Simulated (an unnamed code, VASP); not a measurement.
# Cross-check of WS2 between VASP and the unnamed code

Wanted: the spread between two codes on one cell, functional and k mesh. The cell is taken from a series of runs on this material, whose earlier steps may have relaxed, scaled, displaced or heated it; both programs get it as it stands.

Calculated with the unnamed code; plane waves, with VASP 6.6.1 beside it; HSE06.

**1. The starting structure**

The cell holds 6 atoms: 2 W and 4 S. Its edges and angles: a = 3.157 Å, b = 3.157 Å, c = 41.700 Å, α = 90.0°, β = 90.0°, γ = 120.0°. Vacuum lies along c.

Structure file:

```xyz
6
Lattice="3.1569 0.0000 0.0000 -1.5784 2.7340 0.0000 0.0000 0.0000 41.7000" Properties=species:S:1:pos:R:3
W     0.0000    1.8226   17.8086
W     1.5784    0.9113   23.8914
S     1.5784    0.9113   19.3832
S     1.5784    0.9113   16.2321
S     0.0000    1.8226   25.4679
S     0.0000    1.8226   22.3168
```

**2. VASP: single point, HSE06**

With cell and atoms fixed, the geometry can't cause a difference; cores, projectors, grids and the points listed under the comparison can.

Lines of VASP's logs that name or quote its potential files are left out.

The run reads the wave functions of an earlier VASP run, which isn't shown here.

Contents of INCAR:

```
SYSTEM = WS2
PREC = Accurate
ENCUT = 400
EDIFF = 1E-06
NELM = 100
ISMEAR = 0
SIGMA = 0.01
LREAL = .FALSE.
ALGO = Normal
LHFCALC = .TRUE.
AEXX = 0.25
GGA = PE
HFSCREEN = 0.208
LASPH = .TRUE.
NBANDS = 24
PRECFOCK = Fast
LORBIT = 11
LWAVE = .FALSE.
LCHARG = .FALSE.
KPAR = 8
NCORE = 2
ISIF = 2
LDIPOL = .TRUE.
IDIPOL = 3
DIPOL = 0.5 0.5 0.5
LVHAR = .TRUE.
```

Contents of POSCAR:

```
WS2
1.0
    3.1568945706      0.0000000000      0.0000000000
   -1.5784472853      2.7339508952      0.0000000000
    0.0000000000      0.0000000000     41.7000000000
W S
2 4
Direct
    0.3333333333      0.6666666667      0.4270641574
    0.6666666667      0.3333333333      0.5729358426
    0.6666666667      0.3333333333      0.4648241863
    0.6666666667      0.3333333333      0.3892596599
    0.3333333333      0.6666666667      0.6107403401
    0.3333333333      0.6666666667      0.5351758137
```

Contents of KPOINTS:

```
Automatic mesh
0
Gamma
9 9 1
0 0 0
```

PAW data sets: W and S (PBE family, release 64).

Launch:

```
$ mpirun -np 16 vasp_std
```

Numbers of over 12 decimals in the logs are rounded to 6 here.

What it wrote:

```text
[banner, memory and clock lines left out]
running   16 mpi-ranks, on    1 nodes
 distrk:  each k-point on    2 cores,    8 groups
 distr:  one band on    2 cores,    1 groups

 POSCAR found type information on POSCAR W S
 POSCAR found :  2 types and       6 ions
 LDA part: xc-table for (Slater+PW92), standard interpolation
 found WAVECAR, reading the header
 POSCAR, INCAR and KPOINTS ok, starting setup
 FFT: planning ... GRIDC
 FFT: planning ... GRID_SOFT
 FFT: planning ... GRID
 reading WAVECAR
 the WAVECAR file was read successfully
 initial charge from wavefunction
 entering main loop
       N       E                     dE             d eps       ncg     rms          rms(c)
DAV:   1    -0.564114369226E+02   -0.56411E+02   -0.18653E+00   600   0.146E+01    0.125E+01
DAV:   2    -0.564050536100E+02    0.63833E-02   -0.65521E-02   640   0.145E+00    0.728E+00
DAV:   3    -0.564037176757E+02    0.13359E-02   -0.17423E-02   744   0.706E-01    0.422E+00
DAV:   4    -0.564024631489E+02    0.12545E-02   -0.19685E-03   704   0.283E-01    0.255E+00
DAV:   5    -0.564022988186E+02    0.16433E-03   -0.14840E-03   744   0.186E-01    0.152E+00
DAV:   6    -0.564022692546E+02    0.29564E-04   -0.18707E-04   720   0.944E-02    0.857E-01
DAV:   7    -0.564022673884E+02    0.18662E-05   -0.64995E-05   800   0.462E-02    0.496E-01
DAV:   8    -0.564022764081E+02   -0.90197E-05   -0.98019E-06   768   0.185E-02    0.300E-01
DAV:   9    -0.564022842318E+02   -0.78237E-05   -0.35885E-06   664   0.107E-02    0.181E-01
DAV:  10    -0.564022911777E+02   -0.69459E-05   -0.11374E-06   504   0.628E-03    0.106E-01
DAV:  11    -0.564022963349E+02   -0.51572E-05   -0.52197E-07   488   0.399E-03    0.634E-02
DAV:  12    -0.564023009921E+02   -0.46572E-05   -0.26549E-07   464   0.277E-03    0.382E-02
DAV:  13    -0.564023042540E+02   -0.32619E-05   -0.18688E-07   424   0.194E-03    0.231E-02
DAV:  14    -0.564023074610E+02   -0.32070E-05   -0.14037E-07   448   0.160E-03    0.139E-02
DAV:  15    -0.564023096219E+02   -0.21608E-05   -0.11182E-07   416   0.128E-03    0.841E-03
DAV:  16    -0.564023118419E+02   -0.22200E-05   -0.92957E-08   432   0.114E-03    0.513E-03
DAV:  17    -0.564023134657E+02   -0.16238E-05   -0.78238E-08   376   0.959E-04    0.324E-03
DAV:  18    -0.564023147707E+02   -0.13050E-05   -0.57176E-08   400   0.841E-04    0.210E-03
DAV:  19    -0.564023161998E+02   -0.14291E-05   -0.59997E-08   384   0.796E-04    0.147E-03
DAV:  20    -0.564023170723E+02   -0.87243E-06   -0.40051E-08   376   0.677E-04
   1 F= -.56402317E+02 E0= -.56402317E+02  d E =-.577783E-28
```

From OUTCAR (step 2):

```text
ion  position               nearest neighbor table
   1  0.333  0.667  0.427-   3 2.41   3 2.41   3 2.41   4 2.41   4 2.41   4 2.41
   2  0.667  0.333  0.573-   6 2.41   6 2.41   6 2.41   5 2.41   5 2.41   5 2.41
   3  0.667  0.333  0.465-   1 2.41   1 2.41   1 2.41
   4  0.667  0.333  0.389-   1 2.41   1 2.41   1 2.41
   5  0.333  0.667  0.611-   2 2.41   2 2.41   2 2.41
   6  0.333  0.667  0.535-   2 2.41   2 2.41   2 2.41

  LATTYP: Found a hexagonal cell.
 ALAT       =     3.1568945706
 C/A-ratio  =    13.2091836035

 Subroutine GETGRP returns: Found 12 space group operations
 (whereof 12 operations were pure point group operations)

The static configuration has the point symmetry D_3d.

 Found     12 irreducible k-points:

   k-points           NKPTS =     12   k-points in BZ     NKDIM =     81   number of bands    NBANDS=     24

   dimension x,y,z NGX =    24 NGY =   24 NGZ =  280
   dimension x,y,z NGXF=    48 NGYF=   48 NGZF=  560

   ENCUT  =  400.0 eV  29.40 Ry    5.42 a.u.   5.15  5.15 68.00*2*pi/ulx,y,z

   NELECT =      36.0000    total number of electrons

 k-points in reciprocal lattice and weights: Automatic mesh
   0.00000000  0.00000000  0.00000000       0.012
   0.11111111 -0.00000000  0.00000000       0.074
   0.22222222  0.00000000  0.00000000       0.074
   0.33333333 -0.00000000  0.00000000       0.074
   0.44444444  0.00000000  0.00000000       0.074
   0.11111111  0.11111111  0.00000000       0.074
   0.22222222  0.11111111  0.00000000       0.148
   0.33333333  0.11111111  0.00000000       0.148
   0.44444444  0.11111111  0.00000000       0.074
   0.22222222  0.22222222  0.00000000       0.074
   0.33333333  0.22222222  0.00000000       0.148
   0.33333333  0.33333333  0.00000000       0.025

  exchange ACFDT corr.  =         0.00000000  see jH, gK, PRB 81, 115126

 dipolmoment           0.000000      0.000000      0.000001 electrons x Angstroem

 average (electrostatic) potential at core
       1 -43.8792       2 -43.8792       3 -90.2795       4 -90.2628       5 -90.2628
       6 -90.2795

 E-fermi :  -2.2136

 k-point     1 :       0.0000    0.0000    0.0000
  band No.  band energies     occupation
    ...
     14      -4.4726      2.00000
     15      -4.4346      2.00000
     16      -4.4346      2.00000
     17      -3.0887      2.00000
     18      -2.2881      2.00000
     19       0.9632      0.00000
     20       0.9636      0.00000
     21       0.9967      0.00000
     22       0.9983      0.00000
     23       1.0529      0.00000
    ...

 k-point     2 :       0.1111   -0.0000    0.0000
  band No.  band energies     occupation
    ...
     14      -4.7817      2.00000
     15      -4.4414      2.00000
     16      -4.0846      2.00000
     17      -3.1544      2.00000
     18      -2.6232      2.00000
     19       0.5890      0.00000
     20       0.7153      0.00000
     21       0.8111      0.00000
     22       0.8466      0.00000
     23       0.9539      0.00000
    ...

 k-point     3 :       0.2222    0.0000    0.0000
  band No.  band energies     occupation
    ...
     14      -5.0961      2.00000
     15      -4.7735      2.00000
     16      -4.3530      2.00000
     17      -3.5937      2.00000
     18      -3.5134      2.00000
     19       0.0453      0.00000
     20       0.4897      0.00000
     21       0.4946      0.00000
     22       0.6502      0.00000
     23       1.0586      0.00000
    ...

  Total       -1.7403913     -1.7403913     -2.7010069      0.0000000     -0.0000000      0.0000000
  in kB       -7.7476617     -7.7476617    -12.0240128      0.0000000     -0.0000000      0.0000000
  external PRESSURE =      -9.1731121 kB  Pullay stress =       0.0000000 kB

  energy-cutoff  :      400.00
  volume of cell :      359.90
      direct lattice vectors                 reciprocal lattice vectors
     3.156894571  0.000000000  0.000000000     0.316766993  0.182885509  0.000000000
    -1.578447285  2.733950895  0.000000000     0.000000000  0.365771017  0.000000000
     0.000000000  0.000000000 41.700000000     0.000000000  0.000000000  0.023980815

 POSITION                                       TOTAL-FORCE (eV/Angst)
 -----------------------------------------------------------------------------------
     -0.00000      1.82263     17.80858         0.000000     -0.000000     -0.088544
      1.57845      0.91132     23.89142        -0.000000      0.000000      0.088544
      1.57845      0.91132     19.38317        -0.000000      0.000000     -0.697508
      1.57845      0.91132     16.23213        -0.000000      0.000000      0.566031
     -0.00000      1.82263     25.46787         0.000000     -0.000000     -0.566031
     -0.00000      1.82263     22.31683        -0.000000     -0.000000      0.697508
 -----------------------------------------------------------------------------------
    total drift:                                0.000000     -0.000000      0.000068

  FREE ENERGIE OF THE ION-ELECTRON SYSTEM (eV)
  ---------------------------------------------------
  free  energy   TOTEN  =       -56.4023170723 eV

  energy  without entropy=      -56.4023170723  energy(sigma->0) =      -56.40231707

 vacuum level on the upper side and lower side of the slab         3.367         3.367

 total charge
# of ion       s       p       d       tot
------------------------------------------
    1        0.653   0.739   4.458   5.850
    2        0.653   0.739   4.458   5.850
    3        1.356   2.367   0.000   3.723
    4        1.354   2.367   0.000   3.721
    5        1.354   2.367   0.000   3.721
    6        1.356   2.367   0.000   3.723
--------------------------------------------------
tot          6.728  10.943   8.916  26.588

[... 3 further parts left out ...]
```

This run has no spin polarisation, so a moment on W, if there is one, isn't seen. The PAW data sets were made with PBE, which is usual practice but a small mismatch for other functionals. The data set W keeps the semicore shell frozen, which is cheaper and a little less accurate.

(Part 1 of 2 ends here.)

[Lines on the potential files, build, host, timing and source positions are cut from VASP's logs without a mark.]

[Logs are printed without paths, hosts, clocks, repeated set-up lines and the standing remarks that a program may print on its own settings, such as how far it seeks lower states.]

[Hosts, paths, dates, database ids (printed as entryN), source tags and the programs' standing remarks are cut or masked in the printed files.]

[VASP runs that did not converge can be left out without a line of their own.]
